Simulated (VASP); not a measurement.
## VASP 6.6.1, PBE single-point calculation, SiGe (distorted wurtzite)

INCAR

```
LASPH = .TRUE.
LREAL = .FALSE.
IBRION = -1
ENCUT = 520
SIGMA = 0.02
GGA = PE
LCHARG = .FALSE.
EDIFF = 1E-7
NSW = 0
ISIF = 2
NBANDS = 26
LWAVE = .FALSE.
ISMEAR = -1
NELM = 120
PREC = Accurate
```

KPOINTS

```
KPOINTS created by Atomic Simulation Environment
0
Gamma
6 6 4
0 0 0
```

POSCAR

```
Ge Si
 1.0000000000000000
     3.8607999999999998    0.0219000000000000   -0.0312000000000000
    -1.9114000000000000    3.3012999999999999   -0.0674000000000000
    -0.0515000000000000   -0.1581000000000000    6.5492999999999997
 Ge  Si
   2   2
Cartesian
  0.0427127400000000  2.2476091399999998 -0.0185978200000000
  1.9361450600000001  1.0355113999999999  3.1971617000000001
  0.0014736899999999  2.1672036100000001  2.5120497700000000
  1.8270888799999998  0.9382081800000001  5.6993181599999998
```

VASP ran with the recommended PBE PAW datasets (36 valence electrons in the cell).

Command

```
mpirun -np 1 vasp_std
```

OSZICAR

```
N       E                     dE             d eps       ncg     rms          rms(c)
DAV:   1     0.268161914476E+03    0.26816E+03   -0.17625E+04  4622   0.299E+03
DAV:   2     0.235545559409E+02   -0.24461E+03   -0.23568E+03  4008   0.643E+02
DAV:   3    -0.179020832575E+02   -0.41457E+02   -0.40966E+02  4704   0.154E+02
DAV:   4    -0.196107844808E+02   -0.17087E+01   -0.17054E+01  4774   0.355E+01
DAV:   5    -0.196463982569E+02   -0.35614E-01   -0.35605E-01  4860   0.565E+00    0.591E+00
DAV:   6    -0.194427974663E+02    0.20360E+00   -0.10432E-01  4830   0.215E+00    0.354E+00
DAV:   7    -0.193479127680E+02    0.94885E-01   -0.20264E-01  5110   0.272E+00    0.249E-01
DAV:   8    -0.193505570107E+02   -0.26442E-02   -0.23006E-02  4680   0.128E+00    0.163E-01
DAV:   9    -0.193511011511E+02   -0.54414E-03   -0.10279E-03  4822   0.233E-01    0.104E-01
DAV:  10    -0.193513846652E+02   -0.28351E-03   -0.23062E-04  4766   0.889E-02    0.288E-02
DAV:  11    -0.193514450387E+02   -0.60373E-04   -0.71230E-05  4468   0.430E-02    0.795E-03
DAV:  12    -0.193514479885E+02   -0.29498E-05   -0.40047E-06  4946   0.125E-02    0.501E-03
DAV:  13    -0.193514495186E+02   -0.15301E-05   -0.29559E-06  3608   0.890E-03    0.168E-03
DAV:  14    -0.193514496222E+02   -0.10357E-06   -0.70205E-08  3778   0.221E-03    0.366E-04
DAV:  15    -0.193514496466E+02   -0.24394E-07   -0.29223E-08  2814   0.124E-03
   1 F= -.19351450E+02 E0= -.19351093E+02  d E =-.713332E-03
```

From OUTCAR

```
k-points           NKPTS =     76   k-points in BZ     NKDIM =     76   number of bands    NBANDS=     26

   NELECT =      36.0000    total number of electrons

   dimension x,y,z NGX =    30 NGY =   28 NGZ =   50
   dimension x,y,z NGXF=    60 NGYF=   56 NGZF=  100

  energy-cutoff  :      520.00
  volume of cell :       83.69
      direct lattice vectors                 reciprocal lattice vectors
     3.860800000  0.021900000 -0.031200000     0.258210595  0.149615003  0.005642126
    -1.911400000  3.301300000 -0.067400000    -0.001654811  0.302101489  0.007279713
    -0.051500000 -0.158100000  6.549300000     0.001213051  0.003821726  0.152789869

 k-points in reciprocal lattice and weights: KPOINTS created by Atomic Simulation Env
   0.00000000  0.00000000  0.00000000       0.007
   0.16666667  0.00000000  0.00000000       0.014
   0.33333333  0.00000000  0.00000000       0.014
   0.50000000  0.00000000  0.00000000       0.007
  -0.00000000  0.16666667  0.00000000       0.014
   0.16666667  0.16666667  0.00000000       0.014
   0.33333333  0.16666667  0.00000000       0.014
   0.50000000  0.16666667 -0.00000000       0.014
   ...

 E-fermi :   6.1273

 k-point     1 :       0.0000    0.0000    0.0000
  band No.  band energies     occupation
      1     -18.9794      2.00000
      2     -18.9710      2.00000
      3     -18.9681      2.00000
      4     -18.9416      2.00000
      5     -18.9379      2.00000
      6     -18.6644      2.00000
      7     -18.6630      2.00000
      8     -18.6553      2.00000
      9     -18.6347      2.00000
     10     -18.6308      2.00000
     11      -7.0391      2.00000
     12      -5.0890      2.00000
     13      -1.4191      2.00000
     14       4.0424      2.00000
     15       4.3583      2.00000
     16       5.4083      2.00000
     17       5.6344      2.00000
     18       6.1478      0.52717
     19       6.4250      0.00000
     20       6.9283      0.00000
     21       7.8246      0.00000
     22       8.3251      0.00000
     23       8.4444      0.00000
     24       9.6845      0.00000
     25      10.2744      0.00000
     26      12.6428      0.00000

 k-point     2 :       0.1667    0.0000    0.0000
  band No.  band energies     occupation
      1     -18.9787      2.00000
      2     -18.9696      2.00000
      3     -18.9672      2.00000
      4     -18.9424      2.00000
      5     -18.9373      2.00000
      6     -18.6649      2.00000
      7     -18.6618      2.00000
      8     -18.6544      2.00000
      9     -18.6341      2.00000
     10     -18.6308      2.00000
     11      -6.7229      2.00000
     12      -4.7767      2.00000
     13      -1.2760      2.00000
     14       2.1725      2.00000
     15       3.5228      2.00000
     16       3.6455      2.00000
     17       4.9683      2.00000
     18       5.3849      2.00000
     19       7.0118      0.00000
     20       7.4933      0.00000
     21       8.7421      0.00000
     22       9.0072      0.00000
     23       9.3025      0.00000
     24      10.8880      0.00000
     25      11.0397      0.00000
     26      11.2640      0.00000

 k-point     3 :       0.3333    0.0000    0.0000
  band No.  band energies     occupation
      1     -18.9789      2.00000
      2     -18.9673      2.00000
      3     -18.9638      2.00000
      4     -18.9438      2.00000
      5     -18.9356      2.00000
      6     -18.6664      2.00000
      7     -18.6596      2.00000
      8     -18.6522      2.00000
      9     -18.6336      2.00000
     10     -18.6293      2.00000
     11      -5.8355      2.00000
     12      -3.9179      2.00000
     13      -1.6538      2.00000
     14       0.4688      2.00000
     15       1.1813      2.00000
     16       2.8626      2.00000
     17       4.0592      2.00000
     18       4.3361      2.00000
     19       6.5182      0.00000
     20       7.8176      0.00000
     21       8.5529      0.00000
     22       9.3064      0.00000
     23       9.7866      0.00000
     24      12.2134      0.00000
     25      12.5145      0.00000
     26      13.1697      0.00000

 k-point     4 :       0.5000    0.0000    0.0000
  band No.  band energies     occupation
      1     -18.9795      2.00000
      2     -18.9662      2.00000
      3     -18.9620      2.00000
      4     -18.9444      2.00000
      5     -18.9345      2.00000
      6     -18.6673      2.00000
      7     -18.6588      2.00000
      8     -18.6512      2.00000
      9     -18.6335      2.00000
     10     -18.6280      2.00000
     11      -5.0020      2.00000
     12      -3.3367      2.00000
     13      -2.4812      2.00000
     14      -0.6591      2.00000
     15       1.1539      2.00000
     16       2.5803      2.00000
     17       3.1582      2.00000
     18       4.0482      2.00000
     19       6.2344      0.00937
     20       7.6492      0.00000
     21       9.0216      0.00000
     22       9.2512      0.00000
     23       9.7172      0.00000
     24      11.2111      0.00000
     25      12.9138      0.00000
     26      13.8946      0.00000

 k-point     5 :      -0.0000    0.1667    0.0000
  band No.  band energies     occupation
      1     -18.9791      2.00000
      2     -18.9703      2.00000
      3     -18.9658      2.00000
      4     -18.9410      2.00000
      5     -18.9386      2.00000
      6     -18.6642      2.00000
      7     -18.6615      2.00000
      8     -18.6547      2.00000
      9     -18.6354      2.00000
     10     -18.6297      2.00000
     11      -6.7034      2.00000
     12      -4.7568      2.00000
     13      -1.2763      2.00000
     14       2.0684      2.00000
     15       3.2878      2.00000
     16       3.7438      2.00000
     17       5.0856      2.00000
     18       5.4611      2.00000
     19       7.1292      0.00000
     20       7.4366      0.00000
     21       8.8009      0.00000
     22       8.9485      0.00000
     23       9.3050      0.00000
     24      10.6542      0.00000
     25      11.0235      0.00000
     26      11.5219      0.00000

 k-point     6 :       0.1667    0.1667    0.0000
  band No.  band energies     occupation
      1     -18.9787      2.00000
      2     -18.9684      2.00000
      3     -18.9638      2.00000
      4     -18.9423      2.00000
      5     -18.9373      2.00000
      6     -18.6642      2.00000
      7     -18.6608      2.00000
      8     -18.6530      2.00000
      9     -18.6352      2.00000
     10     -18.6288      2.00000
     11      -6.0828      2.00000
     12      -4.1544      2.00000
     13      -1.3704      2.00000
     14       0.9397      2.00000
     15       1.7535      2.00000
     16       2.3135      2.00000
     17       3.8501      2.00000
     18       4.5853      2.00000
     19       7.9077      0.00000
     20       8.2986      0.00000
     21       8.7356      0.00000
     22       9.3604      0.00000
     23      10.3486      0.00000
     24      10.5090      0.00000
     25      10.7842      0.00000
     26      12.6871      0.00000

 k-point     7 :       0.3333    0.1667    0.0000
  band No.  band energies     occupation
      1     -18.9782      2.00000
      2     -18.9664      2.00000
      3     -18.9625      2.00000
      4     -18.9433      2.00000
      5     -18.9359      2.00000
      6     -18.6651      2.00000
      7     -18.6596      2.00000
      8     -18.6515      2.00000
      9     -18.6337      2.00000
     10     -18.6286      2.00000
     11      -5.0357      2.00000
     12      -3.2868      2.00000
     13      -2.3003      2.00000
     14      -0.3146      2.00000
     15       1.0806      2.00000
     16       1.6440      2.00000
     17       2.9277      2.00000
     18       3.3887      2.00000
     19       7.7304      0.00000
     20       8.3439      0.00000
     21       8.9041      0.00000
     22      10.0017      0.00000
     23      10.5963      0.00000
     24      11.4538      0.00000
     25      12.1883      0.00000
     26      13.0375      0.00000

 k-point     8 :       0.5000    0.1667   -0.0000
  band No.  band energies     occupation
      1     -18.9775      2.00000
      2     -18.9674      2.00000
      3     -18.9624      2.00000
      4     -18.9435      2.00000
      5     -18.9357      2.00000
      6     -18.6652      2.00000
      7     -18.6598      2.00000
      8     -18.6514      2.00000
      9     -18.6323      2.00000
     10     -18.6297      2.00000
     11      -5.0642      2.00000
     12      -3.2851      2.00000
     13      -2.2507      2.00000
     14      -0.2930      2.00000
     15       1.0499      2.00000
     16       1.6296      2.00000
     17       2.9033      2.00000
     18       3.4161      2.00000
     19       7.7668      0.00000
     20       8.2885      0.00000
     21       8.9565      0.00000
     22       9.9498      0.00000
     23      10.5935      0.00000
     24      11.4674      0.00000
     25      12.1739      0.00000
     26      12.9691      0.00000

 ...

  Total        2.8192321      5.7255504     -1.2519854     -1.1555994      1.2108359     -0.2018146
  in kB       53.9696605    109.6064469    -23.9672459    -22.1220901     23.1795047     -3.8634165
  external PRESSURE =      46.5362872 kB  Pullay stress =       0.0000000 kB

 POSITION                                       TOTAL-FORCE (eV/Angst)
 -----------------------------------------------------------------------------------
      0.04271      2.24761     -0.01860        -1.026905     -0.634279      0.624647
      1.93615      1.03551      3.19716        -0.059330      0.871287      1.424731
      0.00147      2.16720      2.51205         0.018725     -0.878182     -1.601835
      1.82709      0.93821      5.69932         1.067510      0.641174     -0.447543
 -----------------------------------------------------------------------------------
    total drift:                                0.000848     -0.001530      0.000292

  FREE ENERGIE OF THE ION-ELECTRON SYSTEM (eV)
  ---------------------------------------------------
  free  energy   TOTEN  =       -19.3514496466 eV

  energy  without entropy=      -19.3507363148  energy(sigma->0) =      -19.35109298
```

```json
{"gap between bands v and c on the k mesh": "0.00 eV", "least direct gap on the k mesh": "0.28 eV", "pressure": "4.7 GPa", "largest force": "1.83 eV/Å"}
```

Band v is the last that the valence electrons fill when counted band by band, and c is the next.

The run took about 3 min on one core of a shared host (Intel Xeon Platinum 8488C) and held 0.27 GiB at most.
